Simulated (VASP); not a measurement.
Calculation: PBE GGA, VASP's PBE PAW potentials (set 64) (plane waves; VASP 6.6.1).

VASP input:

File KPOINTS:
```
Regular mesh
0
Gamma
6 6 6
```

INCAR:
```
SYSTEM=GaSb
PREC=Accurate; ENCUT=520; LREAL=.FALSE.
LASPH=.TRUE.
EDIFF=1E-6; NELM=100; ALGO=Normal
LMAXMIX=4
ISMEAR=0; SIGMA=0.05
GGA=PE
LWAVE=.TRUE.; LCHARG=.FALSE.
```

### POSCAR
```
GaSb
1
    0.0000000000     3.1096801953     3.1096801953
    3.1096801953     0.0000000000     3.1096801953
    3.1096801953     3.1096801953     0.0000000000
Ga Sb
1 1
Direct
  0.0000000000   0.0000000000   0.0000000000
  0.2500000000   0.2500000000   0.2500000000
```

POTCAR, in this order: Ga_d Sb (PBE.64 set). Program: vasp_std.

Output of the run:

**OUTCAR**
```
 ion  position               nearest neighbor table
   1  0.000  0.000  0.000-   2 2.69   2 2.69   2 2.69   2 2.69
   2  0.250  0.250  0.250-   1 2.69   1 2.69   1 2.69   1 2.69
  LATTYP: Found a face centered cubic cell.
 ALAT       =     6.2193603906
 Subroutine PRICEL returns:
 Original cell was already a primitive cell.
 Subroutine GETGRP returns: Found 24 space group operations
The static configuration has the point symmetry T_d .
The dynamic configuration has the point symmetry T_d .
 Subroutine INISYM returns: Found 24 space group operations
 Subroutine IBZKPT returns following result:
 Found     16 irreducible k-points:

 Following reciprocal coordinates:
            Coordinates               Weight
  0.000000  0.000000  0.000000      1.000000
  0.166667  0.000000  0.000000      8.000000
  0.333333  0.000000  0.000000      8.000000
  0.500000  0.000000  0.000000      4.000000
  0.166667  0.166667  0.000000      6.000000
  0.333333  0.166667  0.000000     24.000000
  0.500000  0.166667  0.000000     24.000000
 -0.333333  0.166667  0.000000     24.000000
 -0.166667  0.166667  0.000000     12.000000
  0.333333  0.333333  0.000000      6.000000
  0.500000  0.333333  0.000000     24.000000
 -0.333333  0.333333  0.000000     12.000000
  0.500000  0.500000  0.000000      3.000000
  0.500000  0.333333  0.166667     24.000000
 -0.333333  0.333333  0.166667     24.000000
 -0.333333  0.500000  0.166667     12.000000
   k-points           NKPTS =     16   k-points in BZ     NKDIM =     16   number of bands    NBANDS=     13
   number of dos      NEDOS =    301   number of ions     NIONS =      2
   total plane-waves  NPLWV =  46656
   dimension x,y,z NGX =    36 NGY =   36 NGZ =   36
   dimension x,y,z NGXF=    72 NGYF=   72 NGZF=   72
   ions per type =               1   1
   PREC   = accura    normal or accurate (medium, high low for compatibility)
   ISTART =      0    job   : 0-new  1-cont  2-samecut
...
```

OSZICAR:
```
       N       E                     dE             d eps       ncg     rms          rms(c)
DAV:   1     0.785214185913E+02    0.78521E+02   -0.87749E+03   416   0.171E+03
DAV:   2    -0.129431835179E+01   -0.79816E+02   -0.77340E+02   471   0.323E+02
DAV:   3    -0.728360913812E+01   -0.59893E+01   -0.59711E+01   526   0.740E+01
DAV:   4    -0.738936905185E+01   -0.10576E+00   -0.10572E+00   456   0.109E+01
DAV:   5    -0.739259830874E+01   -0.32293E-02   -0.32292E-02   533   0.173E+00    0.302E+00
DAV:   6    -0.735244652319E+01    0.40152E-01   -0.73178E-02   587   0.466E+00    0.180E+00
DAV:   7    -0.734172339624E+01    0.10723E-01   -0.40339E-02   471   0.186E+00    0.344E-01
DAV:   8    -0.734274525470E+01   -0.10219E-02   -0.48841E-03   519   0.950E-01    0.693E-02
DAV:   9    -0.734324683647E+01   -0.50158E-03   -0.71951E-04   456   0.243E-01    0.322E-02
DAV:  10    -0.734331130194E+01   -0.64465E-04   -0.73419E-05   511   0.569E-02    0.979E-03
DAV:  11    -0.734332759938E+01   -0.16297E-04   -0.27718E-05   426   0.470E-02    0.373E-03
DAV:  12    -0.734332881336E+01   -0.12140E-05   -0.19447E-06   457   0.105E-02    0.122E-03
DAV:  13    -0.734332862712E+01    0.18624E-06   -0.79320E-08   233   0.252E-03
   1 F= -.73433286E+01 E0= -.73431501E+01  d E =-.357089E-03
```

**OUTCAR**
```
------------------------ aborting loop because EDIFF is reached ----------------------------------------
  FORCE on cell =-STRESS in cart. coord.  units (eV):
  Direction    XX          YY          ZZ          XY          YZ          ZX
  --------------------------------------------------------------------------------------
  Total        0.0163844      0.0163844      0.0163844     -0.0000000      0.0000000     -0.0000000
  in kB        0.4364789      0.4364789      0.4364789     -0.0000000      0.0000000     -0.0000000
  external PRESSURE =       0.4364789 kB  Pullay stress =       0.0000000 kB
  volume of cell :       60.14
      direct lattice vectors                 reciprocal lattice vectors
     0.000000000  3.109680195  3.109680195    -0.160788238  0.160788238  0.160788238
     3.109680195  0.000000000  3.109680195     0.160788238 -0.160788238  0.160788238
     3.109680195  3.109680195  0.000000000     0.160788238  0.160788238 -0.160788238
  FREE ENERGIE OF THE ION-ELECTRON SYSTEM (eV)
  ---------------------------------------------------
  free  energy   TOTEN  =        -7.3433286271 eV

  energy  without entropy=       -7.3429715384  energy(sigma->0) =       -7.34315008
```
(Selected blocks of OUTCAR.)

### OUTCAR
```
 val. band max:        4.3874056161   @ k =   0.0000   0.0000   0.0000

 cond. band min:       4.6905224282   @ k =   0.5000   0.0000   0.0000


 Fermi energy:         4.4026337218

 k-point     1 :       0.0000    0.0000    0.0000
  band No.  band energies     occupation
      1     -10.5629      2.00000
      2     -10.5629      2.00000
      3     -10.5629      2.00000
      4     -10.5205      2.00000
      5     -10.5205      2.00000
      6      -6.7571      2.00000
      7       4.0789      2.00000
      8       4.3874      1.33335
      9       4.3874      1.33333
     10       4.3874      1.33333
     11       7.1710      0.00000
     12       7.1710      0.00000
     13       7.1710      0.00000

 k-point     2 :       0.1667    0.0000    0.0000
  band No.  band energies     occupation
      1     -10.5686      2.00000
      2     -10.5604      2.00000
      3     -10.5604      2.00000
      4     -10.5208      2.00000
      5     -10.5208      2.00000
      6      -6.4925      2.00000
      7       1.6782      2.00000
      8       4.0159      2.00000
      9       4.0159      2.00000
     10       5.2485      0.00000
     11       7.6798      0.00000
     12       7.6798      0.00000
     13       8.2018      0.00000

 k-point     3 :       0.3333    0.0000    0.0000
  band No.  band energies     occupation
      1     -10.5797      2.00000
      2     -10.5559      2.00000
      3     -10.5559      2.00000
      4     -10.5206      2.00000
      5     -10.5206      2.00000
      6      -5.7929      2.00000
      7      -0.6422      2.00000
      8       3.5061      2.00000
      9       3.5061      2.00000
     10       4.8743      0.00000
     11       8.1294      0.00000
     12       8.1294      0.00000
     13      10.6273      0.00000

 k-point     4 :       0.5000    0.0000    0.0000
  band No.  band energies     occupation
      1     -10.5852      2.00000
      2     -10.5540      2.00000
      3     -10.5540      2.00000
...
```

Unless said otherwise, spin-orbit coupling is left out, though it shifts the bands of the heavy elements here.

The compound is GaSb in the zinc blende structure. PBE gives it no gap here: the threefold level at Γ (4.3874 eV) is only partly filled, so the printed "val. band max" and "cond. band min" don't bound a real gap. Real GaSb is a semiconductor. It was relaxed first, which changed the volume by +6 %.
